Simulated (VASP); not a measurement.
Method: PBE GGA with spin-orbit coupling, VASP's PBE PAW potentials (set 64) (plane waves; VASP).

VASP ran on this input.

### INCAR
```
SYSTEM = Mg2Ge
PREC = Accurate; ENCUT = 400; LREAL = .FALSE.
LASPH = .TRUE.
EDIFF = 1E-6; NELM = 100; ALGO = Normal
LMAXMIX = 4
ISMEAR = 0; SIGMA = 0.05
GGA = PE; GGA_COMPAT = .FALSE.
MAGMOM = 9*0; LSORBIT = .TRUE.
ISIF = 2
LWAVE = .FALSE.; LCHARG = .FALSE.
```

File POSCAR:
```
Mg2Ge
4.5184120
  0.0000000000   0.7071068331   0.7071068331
  0.7071068331   0.0000000000   0.7071068331
  0.7071068331   0.7071068331   0.0000000000
Mg Ge
2 1
direct
  0.2500000000   0.2500000000   0.2500000000
  0.7500000000   0.7500000000   0.7500000000
  0.0000000000   0.0000000000   0.0000000000
```

KPOINTS:
```
Automatic mesh
0
Gamma
7 7 7
0 0 0
```

POTCAR, in this order: Mg Ge_d (PBE.64 set). Program: vasp_ncl.

Output of the run:

**OSZICAR**
```
       N       E                     dE             d eps       ncg     rms          rms(c)
DAV:   1     0.113021924636E+03    0.11302E+03   -0.74322E+03  1204   0.205E+03
DAV:   2     0.100201017795E+02   -0.10300E+03   -0.99089E+02  1072   0.528E+02
DAV:   3    -0.806939558607E+01   -0.18089E+02   -0.17881E+02  1236   0.138E+02
DAV:   4    -0.882467381109E+01   -0.75528E+00   -0.75438E+00  1190   0.319E+01
DAV:   5    -0.884061001978E+01   -0.15936E-01   -0.15932E-01  1270   0.496E+00    0.325E+00
DAV:   6    -0.844001704211E+01    0.40059E+00   -0.54172E-01  1216   0.436E+00    0.170E+00
DAV:   7    -0.835810486540E+01    0.81912E-01   -0.28415E-01  1238   0.379E+00    0.551E-01
DAV:   8    -0.835898311918E+01   -0.87825E-03   -0.18642E-02  1240   0.218E+00    0.308E-01
DAV:   9    -0.835914076041E+01   -0.15764E-03   -0.44718E-04  1176   0.275E-01    0.101E-01
DAV:  10    -0.835911064932E+01    0.30111E-04   -0.59336E-04  1304   0.451E-01    0.180E-02
DAV:  11    -0.835912353941E+01   -0.12890E-04   -0.77310E-05  1218   0.700E-02    0.112E-02
DAV:  12    -0.835912345103E+01    0.88379E-07   -0.11977E-05   982   0.226E-02    0.186E-03
DAV:  13    -0.835912372585E+01   -0.27482E-06   -0.14433E-06  1056   0.965E-03
   1 F= -.83591237E+01 E0= -.83591214E+01  d E =-.467129E-05  mag=    -0.0000    -0.0000    -0.0000
```

**OUTCAR**
```
------------------------ aborting loop because EDIFF is reached ----------------------------------------
  FORCE on cell =-STRESS in cart. coord.  units (eV):
  Direction    XX          YY          ZZ          XY          YZ          ZX
  --------------------------------------------------------------------------------------
  Total        0.1701923      0.1701923      0.1701923      0.0000000      0.0000000     -0.0000000
  in kB        4.1803050      4.1803050      4.1803050      0.0000000      0.0000000     -0.0000000
  external PRESSURE =       4.1803050 kB  Pullay stress =       0.0000000 kB
  volume of cell :       65.23
      direct lattice vectors                 reciprocal lattice vectors
     0.000000000  3.195000000  3.195000000    -0.156494523  0.156494523  0.156494523
     3.195000000  0.000000000  3.195000000     0.156494523 -0.156494523  0.156494523
     3.195000000  3.195000000  0.000000000     0.156494523  0.156494523 -0.156494523
  FREE ENERGIE OF THE ION-ELECTRON SYSTEM (eV)
  ---------------------------------------------------
  free  energy   TOTEN  =        -8.3591237258 eV

  energy  without entropy=       -8.3591190546  energy(sigma->0) =       -8.35912139

 Ion:    1  E_soc:     -0.0000597

 Ion:    2  E_soc:     -0.0000597

 Ion:    3  E_soc:     -0.0183810
```
(Selected blocks of OUTCAR.)

### OUTCAR
```
 val. band max:        3.5752564696   @ k =   0.0000   0.0000   0.0000

 cond. band min:       3.7941532156   @ k =   0.4286   0.4286   0.0000


 Fermi energy:         3.6789456957

 k-point     1 :       0.0000    0.0000    0.0000
  band No.  band energies     occupation
      1     -20.5124      1.00000
      2     -20.5124      1.00000
      3     -20.5124      1.00000
      4     -20.5124      1.00000
      5     -19.9371      1.00000
      6     -19.9371      1.00000
      7     -19.9260      1.00000
      8     -19.9260      1.00000
      9     -19.9260      1.00000
     10     -19.9260      1.00000
     11      -6.2210      1.00000
     12      -6.2210      1.00000
     13       3.3832      1.00000
     14       3.3832      1.00000
     15       3.5753      0.99832
     16       3.5753      0.99832
     17       3.5753      0.99832
     18       3.5753      0.99832
     19       4.5362      0.00000
     20       4.5362      0.00000
     21       6.3149      0.00000
     22       6.3149      0.00000
     23       6.3286      0.00000
     24       6.3286      0.00000
     25       6.3286      0.00000
     26       6.3286      0.00000

 k-point     2 :       0.1429    0.0000    0.0000
  band No.  band energies     occupation
      1     -20.5123      1.00000
      2     -20.5123      1.00000
      3     -20.5120      1.00000
      4     -20.5120      1.00000
      5     -19.9367      1.00000
      6     -19.9367      1.00000
      7     -19.9259      1.00000
      8     -19.9259      1.00000
      9     -19.9256      1.00000
     10     -19.9256      1.00000
     11      -6.0532      1.00000
     12      -6.0532      1.00000
     13       1.9175      1.00000
     14       1.9175      1.00000
     15       3.2560      1.00000
     16       3.2560      1.00000
     17       3.3742      1.00000
     18       3.3742      1.00000
     19       5.1451      0.00000
     20       5.1451      0.00000
     21       6.6521      0.00000
     22       6.6521      0.00000
...
```

The compound is Mg2Ge in the antifluorite structure. The cell was not relaxed at this level. The run is one of a series of settings (GGA_COMPAT = .FALSE., LSORBIT = .TRUE., MAGMOM = 0 0 0 0 0 0 0 0 0, program vasp_ncl against the base run), some of them coarse on purpose.
